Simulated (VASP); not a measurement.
# ScTl2AgBr6 (Fm-3m) in VASP: single point with LDA

Aim: the single point of ScTl2AgBr6 with LDA.

Everything below comes from runs of VASP 6.6.1. Logs are shortened: lines on timing, memory, paths and dates and some standing lists are left out, and cuts for length are marked.

## Step 1: The cell of the first run

The structure is cubic, space group Fm-3m (No. 225). Conventional cell: a = 10.671 Å, b = 10.671 Å, c = 10.671 Å, α = 90.00°, β = 90.00°, γ = 90.00°. Tl (site symmetry -43m) has 12 Br at 3.77 Å and 4 Sc at 4.62 Å and 4 Ag at 4.62 Å within 5.0 Å. Within 3.4 Å of Sc (site symmetry m-3m) lie 6 Br at 2.61 Å. Within 3.6 Å of Ag (site symmetry m-3m) lie 6 Br at 2.73 Å. Br (site symmetry 4mm) has 1 Sc at 2.61 Å and 1 Ag at 2.73 Å within 3.4 Å.

## Step 2: Single point, LDA

Input file INCAR:

```
SYSTEM = ScTl2AgBr6
ALGO = Normal ; EDIFF = 1E-6
ENCUT = 520 ; ISIF = 2
ISMEAR = 0 ; LASPH = .TRUE.
LCHARG = .FALSE. ; LREAL = .FALSE.
LWAVE = .FALSE. ; NBANDS = 56
NELM = 80 ; PREC = Accurate
SIGMA = 0.01
```

Input file KPOINTS:

```
k-points
0
G
  4 4 4
  0 0 0
```

Input file POSCAR:

```
ScTl2AgBr6
1.0
    7.5456888840      0.0000000000      0.0000000000
    3.7728444420      6.5347582620      0.0000000000
    3.7728444420      2.1782527540      6.1610291740
Tl Sc Ag Br
2 1 1 6
Direct
    0.2500000000      0.2500000000      0.2500000000
    0.7500000000      0.7500000000      0.7500000000
    0.0000000000      0.0000000000      0.0000000000
    0.5000000000      0.5000000000      0.5000000000
    0.7557973339      0.7557973339      0.2442026661
    0.7557973339      0.2442026661      0.2442026661
    0.2442026661      0.2442026661      0.7557973339
    0.2442026661      0.7557973339      0.2442026661
    0.7557973339      0.2442026661      0.7557973339
    0.2442026661      0.7557973339      0.7557973339
```

Potentials or basis: VASP PAW LDA potentials, release 64 (Tl_d, Sc_sv, Ag, Br).

Launch:

```sh
> cat potpaw_LDA.64/Tl_d/POTCAR potpaw_LDA.64/Sc_sv/POTCAR potpaw_LDA.64/Ag/POTCAR potpaw_LDA.64/Br/POTCAR > POTCAR
> mpirun -np 1 vasp_std > vasp.out
```

OUTCAR:

```text
SYSTEM = ScTl2AgBr6
   EDIFF = 1E-6
   ENCUT = 520
   ISIF = 2
   ISMEAR = 0
   LASPH = .TRUE.
   LREAL = .FALSE.
   NELM = 80
   PREC = Accurate

 ion  position               nearest neighbor table
   1  0.250  0.250  0.250-
   2  0.750  0.750  0.750-
   3  0.000  0.000  0.000-   6 2.61  10 2.61   7 2.61   5 2.61   9 2.61   8 2.61
   4  0.500  0.500  0.500-   6 2.73  10 2.73   7 2.73   8 2.73   9 2.73   5 2.73
   5  0.756  0.756  0.244-   3 2.61   4 2.73
   6  0.756  0.244  0.244-   3 2.61   4 2.73
   7  0.244  0.244  0.756-   3 2.61   4 2.73
   8  0.244  0.756  0.244-   3 2.61   4 2.73
   9  0.756  0.244  0.756-   3 2.61   4 2.73
  10  0.244  0.756  0.756-   3 2.61   4 2.73

  LATTYP: Found a face centered cubic cell.
 ALAT       =    10.6712155565

  Lattice vectors:

 A1 = (   7.5456888840,   0.0000000000,   0.0000000000)
 A2 = (   3.7728444420,   6.5347582620,   0.0000000000)
 A3 = (   3.7728444420,   2.1782527540,   6.1610291740)

Analysis of symmetry for initial positions (statically):
=====================================================================
 Subroutine PRICEL returns:
 Original cell was already a primitive cell.

 Routine SETGRP: Setting up the symmetry group for a
 face centered cubic supercell.

 Subroutine GETGRP returns: Found 48 space group operations
 (whereof 48 operations were pure point group operations)
 out of a pool of 48 trial point group operations.

The static configuration has the point symmetry O_h .

Analysis of symmetry for dynamics (positions and initial velocities):
=====================================================================
 Subroutine PRICEL returns:
 Original cell was already a primitive cell.

 Routine SETGRP: Setting up the symmetry group for a
 face centered cubic supercell.

 Subroutine GETGRP returns: Found 48 space group operations
 (whereof 48 operations were pure point group operations)
 out of a pool of 48 trial point group operations.

The dynamic configuration has the point symmetry O_h .

 Subroutine INISYM returns: Found 48 space group operations
 (whereof 48 operations are pure point group operations),
 and found     1 'primitive' translations

----------------------------------------------------------------------------------------

                                     Primitive cell

  volume of cell :     303.7957

  direct lattice vectors                    reciprocal lattice vectors
     7.545688884  0.000000000  0.000000000     0.132526005 -0.076513924 -0.054103515
     3.772844442  6.534758262  0.000000000     0.000000000  0.153027849 -0.054103515
     3.772844442  2.178252754  6.161029174     0.000000000  0.000000000  0.162310545

  length of vectors
     7.545688884  7.545688883  7.545688884     0.162310545  0.162310545  0.162310545

  position of ions in fractional coordinates (direct lattice)
     0.250000000  0.250000000  0.250000000
     0.750000000  0.750000000  0.750000000
     0.000000000  0.000000000  0.000000000
     0.500000000  0.500000000  0.500000000
     0.755797334  0.755797334  0.244202666
     0.755797334  0.244202666  0.244202666
     0.244202666  0.244202666  0.755797334
     0.244202666  0.755797334  0.244202666
     0.755797334  0.244202666  0.755797334
     0.244202666  0.755797334  0.755797334

  ion indices of the primitive-cell ions
   primitive index   ion index
                 1           1
                 2           2
                 3           3
                 4           4
                 5           5
                 6           6
                 7           7
                 8           8
                 9           9
                10          10

----------------------------------------------------------------------------------------

 KPOINTS: k-points

Automatic generation of k-mesh.
 Grid dimensions read from file:
 generate k-points for:    4    4    4

 Generating k-lattice:

  Cartesian coordinates                     Fractional coordinates (reciprocal lattice)
     0.033131501 -0.019128481 -0.013525879     0.250000000  0.000000000  0.000000000
     0.000000000  0.038256962 -0.013525879     0.000000000  0.250000000  0.000000000
     0.000000000  0.000000000  0.040577636     0.000000000  0.000000000  0.250000000

  Length of vectors
     0.040577636  0.040577636  0.040577636

  Shift w.r.t. Gamma in fractional coordinates (k-lattice)
     0.000000000  0.000000000  0.000000000

 Subroutine IBZKPT returns following result:
 ===========================================

 Found      8 irreducible k-points:

 Following reciprocal coordinates:
            Coordinates               Weight
  0.000000  0.000000  0.000000      1.000000
  0.250000  0.000000 -0.000000      8.000000
  0.500000  0.000000 -0.000000      4.000000
  0.250000  0.250000  0.000000      6.000000
  0.500000  0.250000 -0.000000     24.000000
 -0.250000  0.250000  0.000000     12.000000
  0.500000  0.500000  0.000000      3.000000
 -0.250000  0.500000  0.250000      6.000000
   k-points           NKPTS =      8   k-points in BZ     NKDIM =      8   number of bands    NBANDS=     56
   number of dos      NEDOS =    301   number of ions     NIONS =     10
   total plane-waves  NPLWV = 175616
   dimension x,y,z NGX =    56 NGY =   56 NGZ =   56
   dimension x,y,z NGXF=   112 NGYF=  112 NGZF=  112
   ions per type =               2   1   1   6
   NGX,Y,Z   is equivalent  to a cutoff of  12.34, 12.34, 12.34 a.u.
   NGXF,Y,Z  is equivalent  to a cutoff of  24.68, 24.68, 24.68 a.u.
 SYSTEM =  ScTl2AgBr6
   PREC   = accura    normal or accurate (medium, high low for compatibility)
   ISTART =      0    job   : 0-new  1-cont  2-samecut
   ICHARG =      2    charge: 1-file 2-atom 10-const
   ISPIN  =      1    spin polarized calculation?
   LNONCOLLINEAR =      F non collinear calculations
   LSORBIT =      F    spin-orbit coupling
   LASPH  =      T    aspherical Exc in radial PAW
   ENCUT  =  520.0 eV  38.22 Ry    6.18 a.u.  14.03 14.03 14.03*2*pi/ulx,y,z
   NELM   =     80;   NELMIN=  2; NELMDL= -5     # of ELM steps
   EDIFF  = 0.1E-05   stopping-criterion for ELM
   LREAL  =      F    real-space projection
   EDIFFG = 0.1E-04   stopping-criterion for IOM
   NSW    =      0    number of steps for IOM
   IBRION =     -1    ionic relax: 0-MD 1-quasi-New 2-CG
   NFREE  =      0    steps in history (QN), initial steepest desc. (CG)
   ISIF   =      2    stress and relaxation
   ISYM   =      2    0-nonsym 1-usesym 2-fastsym
   POTIM  = 0.5000    time-step for ionic-motion
   TEBEG  =    0.0;   TEEND  =   0.0 temperature during run
   PSTRESS=    0.0 pullay stress
   NELECT =      90.0000    total number of electrons
   NUPDOWN=      -1.0000    fix difference up-down
   EMIN   =  10.00;   EMAX   =-10.00  energy-range for DOS
   EFERMI =   0.00;   METHOD = LEGACY
   ISMEAR =     0;   SIGMA  =   0.01  broadening in eV -4-tet -1-fermi 0-gaus
   EFERMI_NEDOS =   21; number of points for ismear=-14 and -15
   IALGO  =     38    algorithm
   IMIX   =      4    mixing-type and parameters
     AMIX     =   0.40;   BMIX     =  1.00
     AMIX_MAG =   1.60;   BMIX_MAG =  1.00
  volume/ion in A,a.u.               =      30.38       205.01
  Fermi-wavevector in a.u.,A,eV,Ry     =   1.091344  2.062342 16.204978  1.191032
  Thomas-Fermi vector in A             =   2.227588
   LORBIT       =      0    0 simple, 1 ext, 2 COOP (PROOUT), +10 PAW based schemes
   GGA     = CA    functional components
   LHFCALC =     F    Hartree Fock is set to
   AEXX    =    0.0000 exact exchange contribution
   IVDW    =     0    specifies the selected vdW correction
   LEPSILON=     F    determine dielectric tensor
   LRPA    =     F    only Hartree local field effects (RPA)
 non-spin polarized calculation
 Gauss-broadening in eV      SIGMA  =   0.01
  energy-cutoff  :      520.00
  volume of cell :      303.80
 maximum number of plane-waves:      8210
   NGX = 29   NGY = 29   NGZ = 29

 number of electron      89.9999992 magnetization

 Free energy of the ion-electron system (eV)
  ---------------------------------------------------
  ext. energy  EPLUGINS =         0.00000000
  ---------------------------------------------------
  free energy    TOTEN  =       -38.97638689 eV

  energy without entropy =      -38.97638689  energy(sigma->0) =      -38.97638689

 E-fermi :   1.5482     XC(G=0):  -9.1006

 val. band max:        1.4990714573   @ k =   0.5000   0.0000  -0.0000
 cond. band min:       3.9513284442   @ k =   0.5000   0.0000  -0.0000
 fundamental gap:      2.4522569869
 Fermi energy:         1.5482474443

 k-point     1 :       0.0000    0.0000    0.0000
  band No.  band energies     occupation
      1     -47.0487      2.00000
      2     -26.0330      2.00000
      3     -26.0330      2.00000
      4     -26.0330      2.00000
      5     -12.7601      2.00000
      6     -12.2037      2.00000
[... 48 lines left out ...]
     55       6.4231      0.00000
     56       6.4231      0.00000

 k-point     2 :       0.2500    0.0000   -0.0000
  band No.  band energies     occupation
      1     -47.0487      2.00000
      2     -26.0330      2.00000
      3     -26.0330      2.00000
      4     -26.0330      2.00000
      5     -12.6896      2.00000
      6     -12.2857      2.00000
[... 48 lines left out ...]
     55       6.0402      0.00000
     56       6.1737      0.00000

 k-point     3 :       0.5000    0.0000   -0.0000
  band No.  band energies     occupation
      1     -47.0487      2.00000
      2     -26.0330      2.00000
      3     -26.0330      2.00000
      4     -26.0330      2.00000
      5     -12.5596      2.00000
      6     -12.4271      2.00000
[... 228 lines left out ...]
 k-point     7 :       0.5000    0.5000    0.0000
  band No.  band energies     occupation
      1     -47.0487      2.00000
      2     -26.0330      2.00000
      3     -26.0330      2.00000
      4     -26.0330      2.00000
      5     -12.5602      2.00000
      6     -12.3231      2.00000
[... 48 lines left out ...]
     55       5.6278      0.00000
     56       6.2970      0.00000

 k-point     8 :      -0.2500    0.5000    0.2500
  band No.  band energies     occupation
      1     -47.0487      2.00000
      2     -26.0330      2.00000
      3     -26.0330      2.00000
      4     -26.0330      2.00000
      5     -12.5207      2.00000
      6     -12.3998      2.00000
[... 48 lines left out ...]
     55       5.4872      0.00000
     56       5.7055      0.00000

------------------------ aborting loop because EDIFF is reached ----------------------------------------

  FORCE on cell =-STRESS in cart. coord.  units (eV):
  Direction    XX          YY          ZZ          XY          YZ          ZX
  --------------------------------------------------------------------------------------
  -------------------------------------------------------------------------------------
  Total       -3.1275717     -3.1275717     -3.1275717     -0.0000000      0.0000000     -0.0000000
  in kB      -16.4943867    -16.4943867    -16.4943867     -0.0000000      0.0000000     -0.0000000
  external PRESSURE =     -16.4943867 kB  Pullay stress =       0.0000000 kB

 VOLUME and BASIS-vectors are now :
 -----------------------------------------------------------------------------
  energy-cutoff  :      520.00
  volume of cell :      303.80
      direct lattice vectors                 reciprocal lattice vectors
     7.545688884  0.000000000  0.000000000     0.132526005 -0.076513924 -0.054103515
     3.772844442  6.534758262  0.000000000     0.000000000  0.153027849 -0.054103515
     3.772844442  2.178252754  6.161029174     0.000000000  0.000000000  0.162310545

 POSITION                                       TOTAL-FORCE (eV/Angst)
 -----------------------------------------------------------------------------------
      3.77284      2.17825      1.54026         0.000000      0.000000     -0.000000
     11.31853      6.53476      4.62077         0.000000      0.000000     -0.000000
      0.00000      0.00000      0.00000         0.000000      0.000000      0.000000
      7.54569      4.35651      3.08051         0.000000      0.000000      0.000000
      9.47586      5.47089      1.50454        -0.007589     -0.004382      0.006197
      7.54569      2.12774      1.50454        -0.000000      0.008763      0.006197
      5.61552      3.24212      4.65649         0.007589      0.004382     -0.006197
      5.61552      5.47089      1.50454         0.007589     -0.004382      0.006197
      9.47586      3.24212      4.65649        -0.007589      0.004382     -0.006197
      7.54569      6.58527      4.65649        -0.000000     -0.008763     -0.006197
 -----------------------------------------------------------------------------------
    total drift:                                0.000000      0.000000      0.000000

  FREE ENERGIE OF THE ION-ELECTRON SYSTEM (eV)
  ---------------------------------------------------
  free  energy   TOTEN  =       -38.9763868874 eV

  energy  without entropy=      -38.9763868874  energy(sigma->0) =      -38.97638689
```

Wall time 2.5 min (1 thread of Intel Xeon Platinum 8488C (Sapphire Rapids), shared host); peak memory 0.41 GiB.

Results:

```
Free energy            : -38.9764 eV
Pressure               : -1.6 GPa
Largest force          : 0.011 eV/Å
Band gap on the k mesh : 2.45 eV
```

Forces in eV/Å, atoms in the order of the input:
```
Tl   0.000  0.000  0.000
Tl   0.000  0.000  0.000
Sc   0.000  0.000  0.000
Ag   0.000  0.000  0.000
Br  -0.008 -0.004  0.006
Br   0.000  0.009  0.006
Br   0.008  0.004 -0.006
Br   0.008 -0.004  0.006
Br  -0.008  0.004 -0.006
Br   0.000 -0.009 -0.006
```

Levels at points of the mesh, in eV from the valence-band top:
| k point | band 42 | band 43 | band 44 | band 45 | band 46 | band 47 | band 48 | band 49 |
| --- | --- | --- | --- | --- | --- | --- | --- | --- |
| (0.00, 0.00, 0.00) | -0.65 | -0.49 | -0.49 | -0.49 | 2.55 | 2.55 | 2.55 | 3.31 |
| (0.50, 0.00, 0.00) | -0.99 | -0.85 | 0.00 | 0.00 | 2.45 | 2.73 | 2.73 | 3.04 |
| (0.50, 0.50, 0.00) | -0.93 | -0.93 | -0.66 | -0.49 | 2.59 | 2.72 | 2.74 | 3.01 |

Caveat: spin-orbit coupling is left out, which moves the levels of the heavy elements. A k mesh can miss the band edges.
